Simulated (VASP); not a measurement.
Here is the system:

```xyz
3
Lattice="0.0000 3.1800 3.1800 3.1800 0.0000 3.1800 3.1800 3.1800 0.0000" Properties=species:S:1:pos:R:3 pbc="T T T"
Mg     1.5900     1.5900     1.5900
Mg     4.7700     4.7700     4.7700
Si     3.1800     3.1800     6.3599
```

Computed with PBE GGA, VASP's PBE PAW potentials (set 64) (plane waves; VASP). Run with 480 eV cut-off, 6×6×6 Γ-centred mesh, Gaussian smearing of 0.050 eV, potentials Mg Si.

Each row applies one change to this cell, which was relaxed at other settings and keeps the small stress of the first row; at a fixed cut-off the stress holds a Pulay part, so it need not integrate to ΔE exactly. The atoms keep their fractional positions, so the shear row gives the clamped-ion response, without the shift of the Mg atoms that shear allows. Stress is in GPa, positive when the cell is compressed; gaps are those on the k-mesh, and 0.00 means metallic.

| change | ΔE (meV/atom) | σxx | σyy | σzz | largest shear component, with its sign (GPa) | gap (eV) |
|---|---|---|---|---|---|---|
| none | 0.0 | -0.02 | -0.02 | -0.02 | 0.00 | 0.21 |
| isotropic strain of +0.5 % | 0.9 | -0.82 | -0.82 | -0.82 | 0.00 | 0.22 |
| biaxial strain of -1.5 % in the xz plane | (withheld) | (withheld) | (withheld) | (withheld) | (withheld) | (withheld) |
| shear strain γ_xz = +3.0 % | 2.8 | 0.05 | 0.00 | 0.05 | -1.36 | 0.04 |
| isotropic strain of -1.0 % | (withheld) | (withheld) | (withheld) | (withheld) | (withheld) | (withheld) |
| isotropic strain of -0.5 % | 0.8 | 0.83 | 0.83 | 0.83 | 0.00 | 0.19 |

Problem. Complete the blanks.

Solution. 
- isotropic strain of -1.0 %, ΔE (meV/atom): 3.3
- isotropic strain of -1.0 %, σxx: 1.73
- isotropic strain of -1.0 %, σyy: 1.73
- isotropic strain of -1.0 %, σzz: 1.73
- isotropic strain of -1.0 %, largest shear component, with its sign (GPa): 0.00
- isotropic strain of -1.0 %, gap (eV): 0.17
- biaxial strain of -1.5 % in the xz plane, ΔE (meV/atom): 4.3
- biaxial strain of -1.5 % in the xz plane, σxx: 2.23
- biaxial strain of -1.5 % in the xz plane, σyy: 0.76
- biaxial strain of -1.5 % in the xz plane, σzz: 2.23
- biaxial strain of -1.5 % in the xz plane, largest shear component, with its sign (GPa): 0.00
- biaxial strain of -1.5 % in the xz plane, gap (eV): 0.13

Failed runs are left out, and for metals the shear rows, which the mesh's noise covers.

The compound is Mg2Si in the antifluorite structure.
